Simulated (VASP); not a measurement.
Calculation: PBEsol GGA, VASP's PBE PAW potentials (set 64) (plane waves; VASP).

A VASP calculation is set up with these files.

KPOINTS:
```
Automatic mesh
0
Gamma
14 14 14
0 0 0
```

INCAR:
```
ISIF=2   ! forces and stress, cell fixed
EDIFF=1E-7   ! SCF stop (eV)
LREAL=.False.
LMAXMIX=4   ! l cut-off of mixed one-centre charges
LWAVE=.False.
LCHARG=.False.
LASPH=.True.
ENCUT=480
ISMEAR=1   ! Methfessel-Paxton
NELM=100
PREC=Accurate
GGA=PS
ALGO=Normal   ! blocked Davidson
SIGMA=0.1
SYSTEM=Ag
```

POSCAR:
```
Ag
1
    0.0000000000     2.0126189210     2.0126189210
    2.0126189210     0.0000000000     2.0126189210
    2.0126189210     2.0126189210     0.0000000000
Ag
1
Direct
  1.0000000000   1.0000000000   1.0000000000
```

POTCAR, in this order: Ag (PBE.64 set). Program: vasp_std.

Output

**OUTCAR**
```
 ion  position               nearest neighbor table
   1  0.000  0.000  0.000-
  LATTYP: Found a face centered cubic cell.
 ALAT       =     4.0252378420
 Subroutine PRICEL returns:
 Original cell was already a primitive cell.
 Subroutine GETGRP returns: Found 48 space group operations
The static configuration has the point symmetry O_h .
The dynamic configuration has the point symmetry O_h .
 Subroutine INISYM returns: Found 48 space group operations
 Subroutine IBZKPT returns following result:
 Found    104 irreducible k-points:

 Following reciprocal coordinates:
            Coordinates               Weight
  0.000000  0.000000  0.000000      1.000000
  0.071429  0.000000  0.000000      8.000000
  0.142857  0.000000  0.000000      8.000000
  0.214286  0.000000  0.000000      8.000000
  0.285714  0.000000  0.000000      8.000000
  0.357143  0.000000  0.000000      8.000000
  0.428571  0.000000  0.000000      8.000000
  0.500000  0.000000  0.000000      4.000000
  0.071429  0.071429  0.000000      6.000000
  0.142857  0.071429  0.000000     24.000000
  0.214286  0.071429  0.000000     24.000000
  0.285714  0.071429  0.000000     24.000000
  0.357143  0.071429  0.000000     24.000000
  0.428571  0.071429  0.000000     24.000000
  0.500000  0.071429  0.000000     24.000000
 -0.428571  0.071429  0.000000     24.000000
 -0.357143  0.071429  0.000000     24.000000
 -0.285714  0.071429  0.000000     24.000000
 -0.214286  0.071429  0.000000     24.000000
 -0.142857  0.071429  0.000000     24.000000
 -0.071429  0.071429  0.000000     12.000000
  0.142857  0.142857  0.000000      6.000000
  0.214286  0.142857  0.000000     24.000000
  0.285714  0.142857  0.000000     24.000000
  0.357143  0.142857  0.000000     24.000000
  0.428571  0.142857  0.000000     24.000000
  0.500000  0.142857  0.000000     24.000000
 -0.428571  0.142857  0.000000     24.000000
 -0.357143  0.142857  0.000000     24.000000
 -0.285714  0.142857  0.000000     24.000000
 -0.214286  0.142857  0.000000     24.000000
 -0.142857  0.142857  0.000000     12.000000
  0.214286  0.214286  0.000000      6.000000
  0.285714  0.214286  0.000000     24.000000
  0.357143  0.214286  0.000000     24.000000
  0.428571  0.214286  0.000000     24.000000
  0.500000  0.214286  0.000000     24.000000
 -0.428571  0.214286  0.000000     24.000000
 -0.357143  0.214286  0.000000     24.000000
 -0.285714  0.214286  0.000000     24.000000
   k-points           NKPTS =    104   k-points in BZ     NKDIM =    104   number of bands    NBANDS=      9
   number of dos      NEDOS =    301   number of ions     NIONS =      1
   total plane-waves  NPLWV =   8000
   dimension x,y,z NGX =    20 NGY =   20 NGZ =   20
   dimension x,y,z NGXF=    40 NGYF=   40 NGZF=   40
   ions per type =               1
   PREC   = accura    normal or accurate (medium, high low for compatibility)
   ISTART =      0    job   : 0-new  1-cont  2-samecut
   ICHARG =      2    charge: 1-file 2-atom 10-const
   ISPIN  =      1    spin polarized calculation?
   LNONCOLLINEAR =      F non collinear calculations
   LSORBIT =      F    spin-orbit coupling
   INIWAV =      1    electr: 0-lowe 1-rand  2-diag
   ENCUT  =  480.0 eV  35.28 Ry    5.94 a.u.   5.08  5.08  5.08*2*pi/ulx,y,z
   NELM   =    100;   NELMIN=  2; NELMDL= -5     # of ELM steps
   EDIFF  = 0.1E-06   stopping-criterion for ELM
   LREAL  =      F    real-space projection
   NLSPLINE    = F    spline interpolate recip. space projectors
   LMAXMIX     =    4 max onsite mixed and CHGCAR
   VOSKOWN=      0    Vosko Wilk Nusair interpolation
...
```

### OSZICAR
```
       N       E                     dE             d eps       ncg     rms          rms(c)
DAV:   1     0.407702211277E+02    0.40770E+02   -0.55067E+03  1968   0.103E+03
DAV:   2    -0.332316561657E+01   -0.44093E+02   -0.42072E+02  1903   0.200E+02
DAV:   3    -0.367076179477E+01   -0.34760E+00   -0.34743E+00  2175   0.217E+01
DAV:   4    -0.367156410395E+01   -0.80231E-03   -0.80230E-03  2172   0.940E-01
DAV:   5    -0.367156928355E+01   -0.51796E-05   -0.51793E-05  2049   0.675E-02    0.625E+00
DAV:   6    -0.332350962885E+01    0.34806E+00   -0.16287E+00  1903   0.139E+01    0.368E+00
DAV:   7    -0.331107526510E+01    0.12434E-01   -0.16894E-02  2000   0.138E+00    0.204E+00
DAV:   8    -0.330658947225E+01    0.44858E-02   -0.78450E-04  1910   0.253E-01    0.966E-02
DAV:   9    -0.330659699618E+01   -0.75239E-05   -0.10163E-05  2174   0.308E-02    0.115E-02
DAV:  10    -0.330660044250E+01   -0.34463E-05   -0.21079E-06  2030   0.155E-02    0.639E-03
DAV:  11    -0.330660017925E+01    0.26324E-06   -0.82583E-08  1298   0.316E-03    0.296E-04
DAV:  12    -0.330660014848E+01    0.30777E-07   -0.46794E-09   973   0.762E-04
   1 F= -.33066001E+01 E0= -.33066714E+01  d E =0.213820E-03
```

OUTCAR:
```
------------------------ aborting loop because EDIFF is reached ----------------------------------------
  FORCE on cell =-STRESS in cart. coord.  units (eV):
  Direction    XX          YY          ZZ          XY          YZ          ZX
  --------------------------------------------------------------------------------------
  Total        0.2487278      0.2487278      0.2487278      0.0000000      0.0000000      0.0000000
  in kB       24.4410772     24.4410772     24.4410772      0.0000000      0.0000000      0.0000000
  external PRESSURE =      24.4410772 kB  Pullay stress =       0.0000000 kB
  volume of cell :       16.30
      direct lattice vectors                 reciprocal lattice vectors
     0.000000000  2.012618921  2.012618921    -0.248432525  0.248432525  0.248432525
     2.012618921  0.000000000  2.012618921     0.248432525 -0.248432525  0.248432525
     2.012618921  2.012618921  0.000000000     0.248432525  0.248432525 -0.248432525
 POSITION                                       TOTAL-FORCE (eV/Angst)
 -----------------------------------------------------------------------------------
      0.00000      0.00000      0.00000         0.000000      0.000000      0.000000
 -----------------------------------------------------------------------------------
    total drift:                               -0.000000     -0.000000     -0.000000
  FREE ENERGIE OF THE ION-ELECTRON SYSTEM (eV)
  ---------------------------------------------------
  free  energy   TOTEN  =        -3.3066001485 eV

  energy  without entropy=       -3.3068139680  energy(sigma->0) =       -3.30667142
```
(Selected blocks of OUTCAR.)

**OUTCAR**
```
 val. band max:        8.6429127275   @ k =   0.5000   0.0714   0.0000

 cond. band min:       8.8580862994   @ k =   0.5000   0.2143   0.0714


 Fermi energy:         8.7994711044

 k-point     1 :       0.0000    0.0000    0.0000
  band No.  band energies     occupation
      1       0.7005      2.00000
      2       3.9270      2.00000
      3       3.9270      2.00000
      4       3.9270      2.00000
      5       5.0599      2.00000
      6       5.0599      2.00000
      7      24.9430      0.00000
      8      28.7816      0.00000
      9      28.7816      0.00000

 k-point     2 :       0.0714    0.0000    0.0000
  band No.  band energies     occupation
      1       0.8655      2.00000
      2       3.8865      2.00000
      3       3.9743      2.00000
      4       3.9743      2.00000
      5       5.0415      2.00000
      6       5.0415      2.00000
      7      24.9911      0.00000
      8      27.5136      0.00000
      9      28.8726      0.00000

 k-point     3 :       0.1429    0.0000    0.0000
  band No.  band energies     occupation
      1       1.3278      2.00000
      2       3.8113      2.00000
      3       4.0832      2.00000
      4       4.0832      2.00000
      5       5.0198      2.00000
      6       5.0198      2.00000
      7      24.2259      0.00000
      8      26.0202      0.00000
      9      29.0770      0.00000

 k-point     4 :       0.2143    0.0000    0.0000
  band No.  band energies     occupation
      1       1.9266      2.00000
      2       3.8926      2.00000
      3       4.1530      2.00000
      4       4.1530      2.00000
      5       5.0932      2.00000
      6       5.0932      2.00000
      7      21.7082      0.00000
      8      25.7898      0.00000
      9      29.1655      0.00000

 k-point     5 :       0.2857    0.0000    0.0000
  band No.  band energies     occupation
      1       2.2730      2.00000
      2       4.1112      2.00000
      3       4.1112      2.00000
...
```

The material is elemental Ag in the fcc structure. It is a metal: the apparent gap between the printed band edges comes from the finite k-mesh. This cell was compressed on purpose, by 0.5% along each axis.
